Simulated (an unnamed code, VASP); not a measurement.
# Cu3W10 (Cu(111) on W(110), film 0.0 A thick) in two plane-wave programs

Wanted: the spread between two codes on one cell, functional and k mesh. The cell is taken from a series of runs on this material, whose earlier steps may have relaxed, scaled, displaced or heated it; both programs get it as it stands.

Calculated with the unnamed code; plane waves, with VASP 6.6.1 beside it; PBE.

### 1. The structure

The cell holds 26 atoms: 20 W and 6 Cu. Cell: a = 5.282 Å, b = 6.942 Å, c = 22.956 Å, α = 90.0°, β = 90.0°, γ = 102.0°. It derives from W. As first built, before any earlier steps moved the atoms or strained the cell (in the runner's words): Cu(111) slab, 1 repeats (0.0 A between outer planes), strained in the plane by up to 3.3 % to a cell of 36 A^2 of W(110) (4 repeats);, lowest layers held; starting gap 2.2 A. Of 4 lateral registries the lowest after a short relaxation was kept. Relaxed with the MACE-MP-0b2 potential. Lattice constants are starting values near those of PBE. Vacuum lies along c.

### 2. The unnamed code: single point, PBE, pair 1

The unnamed code runs on its default PAW (the set named soft_2) files.

A single point takes one fixed geometry, so differences don't come from the geometry; what else differs is listed under the comparison.

File input.yaml:

```yaml
crystal:
  lattice:
    - [5.28172, 0.0, 0.0]
    - [-1.44047, 6.79044, 0.0]
    - [0.0, 0.0, 22.95641]
  atoms:
    - { symbol: W, position: [0.80566, 0.5982, 0.30447] }
    - { symbol: W, position: [0.49663, 0.50255, 0.40103] }
    - { symbol: W, position: [0.79676, 0.59887, 0.49979] }
    - { symbol: W, position: [0.49712, 0.50299, 0.59659] }
    - { symbol: W, position: [0.59847, 0.19887, 0.30591] }
    - { symbol: W, position: [0.2957, 0.09949, 0.40227] }
    - { symbol: W, position: [0.59526, 0.19911, 0.50058] }
    - { symbol: W, position: [0.2972, 0.09927, 0.60276] }
    - { symbol: W, position: [0.40286, 0.79799, 0.30482] }
    - { symbol: W, position: [0.09624, 0.69921, 0.40349] }
    - { symbol: W, position: [0.39748, 0.80064, 0.501] }
    - { symbol: W, position: [0.0954, 0.69517, 0.59686] }
    - { symbol: W, position: [0.19596, 0.40069, 0.30637] }
    - { symbol: W, position: [0.90266, 0.29943, 0.40226] }
    - { symbol: W, position: [0.1981, 0.39848, 0.5007] }
    - { symbol: W, position: [0.89232, 0.2994, 0.59543] }
    - { symbol: W, position: [0.00095, 0.00182, 0.30519] }
    - { symbol: W, position: [0.69775, 0.89663, 0.40273] }
    - { symbol: W, position: [0.99964, 0.00017, 0.50107] }
    - { symbol: W, position: [0.70199, 0.90017, 0.59555] }
    - { symbol: Cu, position: [0.42736, 0.77834, 0.69941] }
    - { symbol: Cu, position: [0.30005, 0.10375, 0.72658] }
    - { symbol: Cu, position: [0.66872, 0.42961, 0.70937] }
    - { symbol: Cu, position: [0.93351, 0.78277, 0.70959] }
    - { symbol: Cu, position: [0.79636, 0.10329, 0.7075] }
    - { symbol: Cu, position: [0.16921, 0.4238, 0.69941] }
kpoints:
  mp_grid: { grid: [4, 3, 1] }
hamiltonian:
  xc: pbe
scf:
  occupations: { method: fermi_dirac, width: 0.1 }
output:
  forces: true
  eigenvalues: true
```

Command:

```bash
$ dft run input.yaml --threads 4 --pin off --max-ram 8192MiB --backend cpu --events-out ev --progress --plain --runs-dir out
```

Numbers of over 12 decimals in the logs are rounded to 6 here.

Output:

```text
Engine: dft, aarch64-unknown-linux-gnu
Pseudopotentials: kind: paw
Pseudopotential: W, paw, valence charge 14, recommended cutoff 420 eV (normal), W.paw
Pseudopotential: Cu, paw, valence charge 19, recommended cutoff 420 eV (normal), Cu.paw
Functional definition: PBE
  parameter kappa = 0.804
  parameter beta = 0.066725
  exchange = pbe_x(kappa = kappa, mu = beta*pi^2/3)
  correlation = pbe_c(beta = beta)
Crystal: 26 atoms, lattice volume = 823.336 Å³
Basis set: ecut = 420 eV, 16059 PW (Γ), exchange–correlation on 72×96×320 points (8 copies of the dense FFT grid, shifted against one another)
Bands: 237, of which v1, the nominal top of the filled ones, is band 197 counted from 1 (196 counted from 0)
Symmetry: 1 space group operations
Space group: P1 (ITA 1), of the structure as read, at distance tolerance 9.4e-5 Å
k-points: 7 of 12 (time reversal used)
Non-local potential: W, projectors of the file, l = 0: 3, l = 1: 2, l = 2: 2, l = 3: 1
Non-local potential: Cu, projectors of the file, l = 0: 3, l = 1: 2, l = 2: 3, l = 3: 1
PAW form: soft (Blöchl's): semilocal exchange-correlation on the pseudo side does not see the compensation charge
PAW one-centre angular grid: W, 590 points (default); XC on 64 Gauss nodes
PAW one-centre angular grid: Cu, 590 points (default); XC on 64 Gauss nodes
Initial density: superposition of atomic densities (neutral atoms: chi_scale 0, normalization atom), corrected by the library's trained network
Initial wavefunctions: pseudopotential atomic-orbital guess
Functional: x = pbe(κ = 0.804, μ = 0.219515), c = pbe(β = 0.066725)
SCF iter   1: F=—  HF=-247433.547909 eV  |F-HF|=—  |Δ(HF+E_count)|=         —  Δρ=6.90e-3  dr2=3.70e0  ethr=1.77e-3  ⟨swp⟩=7.9  Hψ=6842  notcnv=0  defer=1
preconditioner: auto → LDOS  [metal: Δε(μ)=0.012 eV  Ē_g=4.638 eV  σ=0.100 eV  W_gap=0.03  n_scr=176 (ndim 8)  ℏωp=17.6 eV  f_vac=0.443  D(μ)=18.35/eV (n_scr^D=114)  β→1.0]
SCF iter   2: F=—  HF=-247433.436549 eV  |F-HF|=—  |Δ(HF+E_count)|=   1.11e-1  Δρ=3.89e-3  dr2=4.71e-1  ethr=9.38e-4  ⟨swp⟩=2.0  Hψ=2120  notcnv=0  defer=1
SCF iter   3: F=—  HF=-247433.411737 eV  |F-HF|=—  |Δ(HF+E_count)|=   2.48e-2  Δρ=3.55e-3  dr2=7.27e-2  ethr=1.20e-4  ⟨swp⟩=2.0  Hψ=2505  notcnv=0  defer=1
SCF iter   4: F=—  HF=-247433.401195 eV  |F-HF|=—  |Δ(HF+E_count)|=   1.05e-2  Δρ=9.90e-4  dr2=5.63e-3  ethr=1.84e-5  ⟨swp⟩=3.0  Hψ=2975  notcnv=0  defer=1
SCF iter   5: F=—  HF=-247433.400476 eV  |F-HF|=—  |Δ(HF+E_count)|=   7.19e-4  Δρ=1.74e-4  dr2=4.29e-4  ethr=1.43e-6  ⟨swp⟩=3.0  Hψ=2748  notcnv=0  defer=1
SCF iter   6: F=—  HF=-247433.400595 eV  |F-HF|=—  |Δ(HF+E_count)|=   1.20e-4  Δρ=1.53e-4  dr2=3.15e-4  ethr=1.09e-7  ⟨swp⟩=2.0  Hψ=3019  notcnv=0  defer=1
SCF iter   7: F=—  HF=-247433.400596 eV  |F-HF|=—  |Δ(HF+E_count)|=   4.79e-7  Δρ=9.24e-5  dr2=1.12e-4  ethr=7.99e-8  ⟨swp⟩=2.0  Hψ=2066  notcnv=0  defer=1
SCF iter   8: F=—  HF=-247433.400614 eV  |F-HF|=—  |Δ(HF+E_count)|=   1.78e-5  Δρ=1.95e-5  dr2=6.27e-6  ethr=2.83e-8  ⟨swp⟩=2.0  Hψ=2113  notcnv=0  defer=1
SCF iter   9: F=—  HF=-247433.400560 eV  |F-HF|=—  |Δ(HF+E_count)|=   5.40e-5  Δρ=1.22e-5  dr2=1.09e-6  ethr=1.59e-9  ⟨swp⟩=3.4  Hψ=3118  notcnv=0  defer=1
SCF iter  10: F=—  HF=-247433.400560 eV  |F-HF|=—  |Δ(HF+E_count)|=   6.95e-7  Δρ=3.90e-6  dr2=2.74e-7  ethr=2.78e-10  ⟨swp⟩=2.9  Hψ=2815  notcnv=0  defer=1
SCF iter  11: F=-247433.400561 eV  HF=-247433.400561 eV  |F-HF|=2.89e-8  |Δ(HF+E_count)|=   3.96e-7  Δρ=2.20e-6  dr2=5.90e-8  ethr=2.54e-11  ⟨swp⟩=12.6  Hψ=6572  notcnv=0
SCF 1 converged in 11 iterations: F = -247433.400561 eV  dr2 = 5.90e-8
  greatest PAW one-centre occupation: 1.000 electrons in one spin orbital (limit 2), on the Cu atom at site 21 (counted from 0), in its partial waves of l = 0
SCF converged after 11 iterations
Free energy (F): -247433.400561 eV
Harris-Foulkes:  -247433.400561 eV  (|F-HF|=2.89e-8)
Internal energy: -247432.825187 eV  (E = F + TS)
E sigma→0 (E₀):  -247433.112874 eV
Entropy (-TS):   -0.575373 eV (-22.130 meV/atom)
Fermi energy:    7.690547 eV
--- Per-component energies (eV) ---
  E_band       = -8900.672793
  E_kinetic    = 10742.687758
  E_local      = -392745.403929  (includes V_loc(G=0)·N_el)
  E_nonlocal   = 2371.245263
  E_hartree    = 190695.827092
  E_xc         = -5842.590385
  E_vxc        = -5424.232349  (∫ρ·V_xc dr)
  E_paw        = -181240.477181  (= ΣΔE_a)
  E_vpaw       = -5236.547289  (= ΣTr[D̂ρ^β])
  E_aug_tail   = 0.000471  (compensation charges beyond the density's cutoff)
  E_ewald      = 128585.885724
  E_smearing   = -0.575373  (= −TS)
  E_closure    = 0.000000  (closes the sum)
  Σ components = -247433.400561   (vs F -247433.400561, Δ=0.00e0)
--- Forces (eV/Å), atoms counted from 1 ---
  atom   1  W     -0.39736998     0.20789276     0.69328653
  atom   2  W      0.34160091    -0.32402526     0.03770603
  atom   3  W     -0.00574322    -0.00234114     0.17164801
[...]
k-point 1: bands = [... 193 lower, 7.2237, 7.2892, 7.4302, 7.4932, 7.5564, 7.8015, 7.8622, 7.8802, ... 36 higher]
  k-point 2: bands = [... 193 lower, 7.1587, 7.4018, 7.5215, 7.6575, 7.7001, 7.7626, 7.8687, 7.9087, ... 36 higher]
  k-point 6: bands = [... 193 lower, 7.5087, 7.6802, 7.7624, 7.9950, 8.1111, 8.2874, 8.4347, 8.4655, ... 36 higher]
```

The job ended after 49 s (4 threads of Arm Neoverse V2, shared host; peak memory 3.8 GiB).

In the SCF lines HF is the Harris–Foulkes energy and dr2 the Hartree energy of the density residual, in eV; the loop may stop once dr2 is under the threshold and the program's other checks hold. Hψ counts applications of the Hamiltonian.

(Continued in part 2 of 3.)

[Lines on the potential files, build, host, timing and source positions are cut from VASP's logs without a mark.]

[Logs are printed without paths, hosts, clocks, repeated set-up lines and the standing remarks that a program may print on its own settings, such as how far it seeks lower states.]

[Hosts, paths, dates, database ids (printed as entryN), source tags and the programs' standing remarks are cut or masked in the printed files.]

[VASP runs that did not converge can be left out without a line of their own.]
